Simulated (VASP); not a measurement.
```
CELL_PARAMETERS angstrom
      0.00000     3.24949     3.24949
      3.24949     0.00000     3.24949
      3.24949     3.24949     0.00000
ATOMIC_POSITIONS crystal
  Na 0.25000 0.25000 0.25000
  Na 0.75000 0.75000 0.75000
  S  0.00000 0.00000 0.00000
```

The numbers are results of PBEsol GGA, VASP's PBE PAW potentials (set 64) (plane waves; VASP), not measurements. Numerical set-up: 480 eV cut-off, 6×6×6 Γ-centred mesh, Gaussian smearing of 0.050 eV, potentials Na_pv S.

Energy and stress use the plane-wave basis of the starting cell.

Question: The ions, cell shape and volume at an external pressure of 15.0 GPa are relaxed. Which structure does the run end with?

Answer: 
```
CELL_PARAMETERS angstrom
      0.00000     2.96480     2.96480
      2.96480     0.00000     2.96480
      2.96480     2.96480     0.00000
ATOMIC_POSITIONS crystal
  Na 0.25000 0.25000 0.25000
  Na 0.75000 0.75000 0.75000
  S  0.00000 0.00000 0.00000
```
Space group Fm-3m (225), at a tolerance of 0.03 Å.

Question: How do energy and volume change from the first to the last step?

Answer: The energy (σ→0) changes by +204.3 meV/atom and the volume by -24.0 %, in 3 ionic steps.

The compound is Na2S in the antifluorite structure. This run relaxes it under an external pressure of 15 GPa. Symmetry was kept, so distortions that lower it aren't found.
